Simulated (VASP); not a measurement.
MgTe (zinc blende): the bulk modulus from VASP (plane waves, PAW) at several levels of theory. Static lattice, third-order Birch-Murnaghan fit over five volumes.

```tsv
level	bulk modulus (GPa)
LDA	39.3
PBE	34.2
PBEsol	36.5
HSEsol	39.1
```

The cell of the LDA run:

Space group F-43m (No. 216); a = b = c = 6.3670 Å, α = β = γ = 90.00°

```csv
atom,site,symmetry,x,y,z
Mg,4a,-43m,0.0000,0.0000,0.0000
Te,4d,-43m,0.7500,0.7500,0.7500
```
(The calculation used a cell of 2 atoms; values per cell refer to that cell.)

Only levels that ran to the end are used. Left out are those held back, those with too coarse a band path, GW runs whose mesh misses a band edge, hybrids' fits of cells that aren't cubic and levels without matching references; a question may draw on a part of the rest.

The compound is MgTe in the zinc blende structure, whereas wurtzite is the usual form.
